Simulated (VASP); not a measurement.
All values below come from PW91 GGA, VASP's PBE PAW potentials (set 64) (plane waves; VASP 6.6.1).

Input for VASP

INCAR:
```
ENCUT = 520
SIGMA = 0.05
ICHARG = 11
SYSTEM = WS2
NELM = 100   # most electronic steps
LORBIT = 11
LMAXMIX = 6   # l cut-off of mixed one-centre charges
LCHARG = .FALSE.
LREAL = .FALSE.   # projection in real space or not
LASPH = .TRUE.   # aspherical one-centre terms
GGA = 91   # PW91
EDIFF = 1E-7
ISMEAR = 0   # Gaussian
LWAVE = .FALSE.
ALGO = Normal
PREC = Accurate
```

**KPOINTS**
```
k-points along high-symmetry lines
10
Line-mode
Reciprocal
  0.000000   0.000000   0.000000 ! GAMMA
  0.000000   0.500000   0.000000 ! M

  0.000000   0.500000   0.000000 ! M
 -0.333333   0.666667   0.000000 ! K

 -0.333333   0.666667   0.000000 ! K
  0.000000   0.000000   0.000000 ! GAMMA

  0.000000   0.000000   0.000000 ! GAMMA
  0.000000   0.000000   0.500000 ! A

  0.000000   0.000000   0.500000 ! A
  0.000000   0.500000   0.500000 ! L

  0.000000   0.500000   0.500000 ! L
 -0.333333   0.666667   0.500000 ! H

 -0.333333   0.666667   0.500000 ! H
  0.000000   0.000000   0.500000 ! A

  0.000000   0.500000   0.500000 ! L
  0.000000   0.500000   0.000000 ! M

 -0.333333   0.666667   0.500000 ! H
 -0.333333   0.666667   0.000000 ! K
```

File POSCAR:
```
WS2
1
    1.5977152732    -2.7673240064     0.0000000000
    1.5977152732     2.7673240064     0.0000000000
    0.0000000000     0.0000000000    14.6669376623
W S
2 4
Direct
  0.3333330000   0.6666670000   0.2500000000
  0.6666670000   0.3333330000   0.7500000000
  0.3333330000   0.6666670000   0.8571027485
  0.6666670000   0.3333330000   0.3571027485
  0.6666670000   0.3333330000   0.1428972515
  0.3333330000   0.6666670000   0.6428972515
```

POTCAR, in this order: W_sv S (PBE.64 set). Program: vasp_std. Read from the step before: CHGCAR.

Output

### OUTCAR
```
 ion  position               nearest neighbor table
   1  0.333  0.667  0.250-   4 2.42   5 2.42   4 2.42   5 2.42   4 2.42   5 2.42
   2  0.667  0.333  0.750-   3 2.42   6 2.42   3 2.42   6 2.42   3 2.42   6 2.42
   3  0.333  0.667  0.857-   2 2.42   2 2.42   2 2.42
   4  0.667  0.333  0.357-   1 2.42   1 2.42   1 2.42
   5  0.667  0.333  0.143-   1 2.42   1 2.42   1 2.42
   6  0.333  0.667  0.643-   2 2.42   2 2.42   2 2.42
  LATTYP: Found a hexagonal cell.
 ALAT       =     3.1954305266
 C/A-ratio  =     4.5899723183
 Subroutine PRICEL returns:
 Original cell was already a primitive cell.
 Subroutine GETGRP returns: Found 24 space group operations
The static configuration has the point symmetry D_3d.
 The point group associated with its full space group is D_6h.
The dynamic configuration has the point symmetry D_3d.
 Subroutine INISYM returns: Found 24 space group operations
   k-points           NKPTS =     90   k-points in BZ     NKDIM =     90   number of bands    NBANDS=     31
   number of dos      NEDOS =    301   number of ions     NIONS =      6
   total plane-waves  NPLWV =  64512
   dimension x,y,z NGX =    24 NGY =   24 NGZ =  112
   dimension x,y,z NGXF=    48 NGYF=   48 NGZF=  224
   ions per type =               2   4
   PREC   = accura    normal or accurate (medium, high low for compatibility)
   ISTART =      0    job   : 0-new  1-cont  2-samecut
   ICHARG =     11    charge: 1-file 2-atom 10-const
   ISPIN  =      1    spin polarized calculation?
   LNONCOLLINEAR =      F non collinear calculations
   LSORBIT =      F    spin-orbit coupling
   INIWAV =      1    electr: 0-lowe 1-rand  2-diag
   ENCUT  =  520.0 eV  38.22 Ry    6.18 a.u.   5.94  5.94 27.27*2*pi/ulx,y,z
   NELM   =    100;   NELMIN=  2; NELMDL= -5     # of ELM steps
   EDIFF  = 0.1E-06   stopping-criterion for ELM
   LREAL  =      F    real-space projection
   NLSPLINE    = F    spline interpolate recip. space projectors
   LMAXMIX     =    6 max onsite mixed and CHGCAR
   VOSKOWN=      0    Vosko Wilk Nusair interpolation
   EDIFFG = 0.1E-05   stopping-criterion for IOM
   NSW    =      0    number of steps for IOM
   NBLOCK =      1;   KBLOCK =      1    inner block; outer block
...
```

OSZICAR:
```
       N       E                     dE             d eps       ncg     rms          rms(c)
DAV:   1     0.516977218004E+03    0.51698E+03   -0.29003E+04  6340   0.162E+03
DAV:   2    -0.123039600206E+02   -0.52928E+03   -0.51709E+03  6744   0.427E+02
DAV:   3    -0.449415131436E+02   -0.32638E+02   -0.31965E+02  7135   0.963E+01
DAV:   4    -0.459321756125E+02   -0.99066E+00   -0.98791E+00  6943   0.173E+01
DAV:   5    -0.459659606622E+02   -0.33785E-01   -0.33773E-01  7388   0.308E+00
DAV:   6    -0.459669263949E+02   -0.96573E-03   -0.96557E-03  7139   0.572E-01
DAV:   7    -0.459669712072E+02   -0.44812E-04   -0.44806E-04  7798   0.115E-01
DAV:   8    -0.459669728218E+02   -0.16146E-05   -0.16145E-05  7256   0.212E-02
DAV:   9    -0.459669729008E+02   -0.78976E-07   -0.78890E-07  5941   0.409E-03
   1 F= -.45966973E+02 E0= -.45966973E+02  d E =-.864996E-12
```

File OUTCAR:
```
 val. band max:        4.7680773453   @ k =   0.0000   0.0000   0.0000

 cond. band min:       6.3429709866   @ k =  -0.3333   0.6667   0.2222



 k-point     1 :       0.0000    0.0000    0.0000
  band No.  band energies     occupation
      1     -69.0922      2.00000
      2     -69.0922      2.00000
      3     -33.5557      2.00000
      4     -33.5557      2.00000
      5     -33.4148      2.00000
      6     -33.4148      2.00000
      7     -33.4148      2.00000
      8     -33.4148      2.00000
      9     -10.0990      2.00000
     10     -10.0791      2.00000
     11      -8.5093      2.00000
     12      -8.4673      2.00000
     13      -1.8028      2.00000
     14      -1.6200      2.00000
     15       1.7207      2.00000
     16       1.7208      2.00000
     17       1.7215      2.00000
     18       1.7215      2.00000
     19       2.1831      2.00000
     20       2.8082      2.00000
     21       2.9284      2.00000
     22       2.9285      2.00000
     23       2.9315      2.00000
     24       2.9316      2.00000
     25       4.3295      2.00000
     26       4.7681      2.00000
     27       7.4092      0.00000
     28       7.4148      0.00000
     29       7.4265      0.00000
     30       7.5088      0.00000
     31       7.5565      0.00000

 k-point     2 :       0.0000    0.0556    0.0000
  band No.  band energies     occupation
      1     -69.0917      2.00000
      2     -69.0917      2.00000
      3     -33.5539      2.00000
      4     -33.5539      2.00000
      5     -33.4248      2.00000
      6     -33.4248      2.00000
      7     -33.4171      2.00000
      8     -33.4171      2.00000
      9     -10.0489      2.00000
     10     -10.0291      2.00000
     11      -8.4907      2.00000
     12      -8.4494      2.00000
     13      -1.7422      2.00000
     14      -1.5593      2.00000
     15       1.5860      2.00000
     16       1.5871      2.00000
     17       1.7700      2.00000
     18       1.7710      2.00000
...
```

The density is held fixed in this step, so its total energy and stress have no physical meaning. Without a dispersion term in the relaxation, distances and binding between the weakly bound layers, chains or molecules are unreliable, and so is what depends on them. Unless said otherwise, spin-orbit coupling is left out, though it shifts the bands of the heavy elements here.

The compound is WS2 in the 2H layered structure. It was relaxed first, which changed the volume by +23 %.
